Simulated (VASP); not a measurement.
Computed with PW91 GGA, VASP's PBE PAW potentials (set 64) (plane waves; VASP).

A VASP calculation is set up with these files.

KPOINTS:
```
Automatic
0
G
  7 7 2
```

INCAR:
```
# general
SYSTEM  = MoTe2
PREC    = Accurate
ENCUT   = 520
LREAL   = .False.
LASPH   = .True.

# electronic loop
EDIFF   = 1E-7
NELM    = 100
ALGO    = Normal
LMAXMIX = 4

# smearing
ISMEAR  = 0
SIGMA   = 0.05

# functional
GGA     = 91

# ions
IBRION  = 2
NSW     = 30
ISIF    = 4
EDIFFG  = -0.01

# output
LWAVE   = .False.
LCHARG  = .False.
```

**POSCAR**
```
MoTe2
1
    1.7817179720    -3.0860256157     0.0000000000
    1.7817179720     3.0860256157     0.0000000000
    0.0000000000     0.0000000000    14.7974901483
Te Mo
4 2
Direct
  0.3333330000   0.6666670000   0.8723333228
  0.6666670000   0.3333330000   0.3723333228
  0.6666670000   0.3333330000   0.1276666772
  0.3333330000   0.6666670000   0.6276666772
  0.3333330000   0.6666670000   0.2500000000
  0.6666670000   0.3333330000   0.7500000000
```

POTCAR, in this order: Te Mo_sv (PBE.64 set). Program: vasp_std.

What VASP printed:

**OSZICAR**
```
       N       E                     dE             d eps       ncg     rms          rms(c)
DAV:   1     0.405075058268E+03    0.40508E+03   -0.27049E+04  1168   0.149E+03
DAV:   2    -0.127785355333E+02   -0.41785E+03   -0.40847E+03  1236   0.344E+02
DAV:   3    -0.366908618180E+02   -0.23912E+02   -0.23658E+02  1252   0.688E+01
DAV:   4    -0.374216738248E+02   -0.73081E+00   -0.72800E+00  1282   0.115E+01
DAV:   5    -0.374446638818E+02   -0.22990E-01   -0.22983E-01  1312   0.212E+00    0.205E+01
DAV:   6    -0.366992894930E+02    0.74537E+00   -0.11105E+01  1104   0.160E+01    0.875E+00
DAV:   7    -0.365284448594E+02    0.17084E+00   -0.10169E+01  1101   0.130E+01    0.659E+00
DAV:   8    -0.360961672071E+02    0.43228E+00   -0.17095E+00  1245   0.607E+00    0.286E+00
DAV:   9    -0.360894889711E+02    0.66782E-02   -0.34696E-01  1298   0.258E+00    0.107E+00
DAV:  10    -0.360830074573E+02    0.64815E-02   -0.48952E-02  1289   0.110E+00    0.272E-01
DAV:  11    -0.360834282306E+02   -0.42077E-03   -0.22806E-03  1174   0.261E-01    0.157E-01
DAV:  12    -0.360833589083E+02    0.69322E-04   -0.19244E-04  1185   0.764E-02    0.892E-02
DAV:  13    -0.360833535708E+02    0.53374E-05   -0.11651E-04  1287   0.537E-02    0.346E-02
DAV:  14    -0.360833555527E+02   -0.19819E-05   -0.41960E-06  1176   0.951E-03    0.244E-02
DAV:  15    -0.360833552648E+02    0.28790E-06   -0.18686E-06  1181   0.718E-03    0.797E-03
DAV:  16    -0.360833551810E+02    0.83857E-07   -0.57551E-07  1112   0.282E-03
   1 F= -.36083355E+02 E0= -.36083355E+02  d E =-.360834E+02
```

OUTCAR:
```
------------------------ aborting loop because EDIFF is reached ----------------------------------------
  FORCE on cell =-STRESS in cart. coord.  units (eV):
  Direction    XX          YY          ZZ          XY          YZ          ZX
  --------------------------------------------------------------------------------------
  Total        0.0882997      0.0882997      0.0838924      0.0000000      0.0000000     -0.0000000
  in kB        0.8693876      0.8693874      0.8259937      0.0000000      0.0000000     -0.0000000
  external PRESSURE =       0.8549229 kB  Pullay stress =       0.0000000 kB
  volume of cell :      162.73
      direct lattice vectors                 reciprocal lattice vectors
     1.781717972 -3.086025616  0.000000000     0.280628027 -0.162020690  0.000000000
     1.781717972  3.086025616  0.000000000     0.280628027  0.162020690  0.000000000
     0.000000000  0.000000000 14.797490148     0.000000000  0.000000000  0.067579028
 POSITION                                       TOTAL-FORCE (eV/Angst)
 -----------------------------------------------------------------------------------
      1.78172      1.02868     12.90834         0.000000     -0.000000     -0.009663
      1.78172     -1.02868      5.50960        -0.000000      0.000000     -0.009663
      1.78172     -1.02868      1.88915        -0.000000     -0.000000      0.009663
      1.78172      1.02868      9.28789         0.000000     -0.000000      0.009663
      1.78172      1.02868      3.69937         0.000000      0.000000      0.000000
      1.78172     -1.02868     11.09812         0.000000     -0.000000      0.000000
 -----------------------------------------------------------------------------------
    total drift:                               -0.000000      0.001664     -0.000023
  FREE ENERGIE OF THE ION-ELECTRON SYSTEM (eV)
  ---------------------------------------------------
  free  energy   TOTEN  =       -36.0833551810 eV

  energy  without entropy=      -36.0833551810  energy(sigma->0) =      -36.08335518

 reached required accuracy - stopping structural energy minimisation
```
(Selected blocks of OUTCAR.)

### OUTCAR
```
 val. band max:        6.9366529156   @ k =   0.0000   0.0000   0.0000

 cond. band min:       7.9919842129   @ k =   0.2857   0.1429   0.0000


 Fermi energy:         7.3377096240

 k-point     1 :       0.0000    0.0000    0.0000
  band No.  band energies     occupation
      1     -53.5790      2.00000
      2     -53.5790      2.00000
      3     -27.8444      2.00000
      4     -27.8444      2.00000
      5     -27.7448      2.00000
      6     -27.7448      2.00000
      7     -27.7448      2.00000
      8     -27.7448      2.00000
      9      -5.6419      2.00000
     10      -5.4874      2.00000
     11      -4.7645      2.00000
     12      -4.5173      2.00000
     13       1.6234      2.00000
     14       2.4402      2.00000
     15       4.3809      2.00000
     16       5.2755      2.00000
     17       5.2755      2.00000
     18       5.2826      2.00000
     19       5.2826      2.00000
     20       6.0327      2.00000
     21       6.0327      2.00000
     22       6.0487      2.00000
     23       6.0488      2.00000
     24       6.1772      2.00000
     25       6.3204      2.00000
     26       6.9367      2.00000
     27       9.8930      0.00000
     28       9.8930      0.00000
     29       9.9567      0.00000
     30       9.9567      0.00000
     31      10.1322      0.00000

 k-point     2 :       0.1429   -0.0000    0.0000
  band No.  band energies     occupation
      1     -53.5775      2.00000
      2     -53.5775      2.00000
      3     -27.8398      2.00000
      4     -27.8398      2.00000
      5     -27.7661      2.00000
      6     -27.7661      2.00000
      7     -27.7498      2.00000
      8     -27.7498      2.00000
      9      -5.3729      2.00000
     10      -5.2210      2.00000
     11      -4.5713      2.00000
     12      -4.3383      2.00000
     13       1.9202      2.00000
     14       2.7231      2.00000
     15       4.1940      2.00000
     16       4.6862      2.00000
     17       4.7134      2.00000
...
```

Without a dispersion term in the relaxation, distances and binding between the weakly bound layers, chains or molecules are unreliable, and so is what depends on them. Unless said otherwise, spin-orbit coupling is left out, though it shifts the bands of the heavy elements here. The band edges printed are the extremes on the 7×7×2 mesh, which leaves out the K point, so the gap between them is only an upper bound for this level.

The compound is MoTe2 in the 2H layered structure. It was relaxed first, which changed the volume by +9 %.
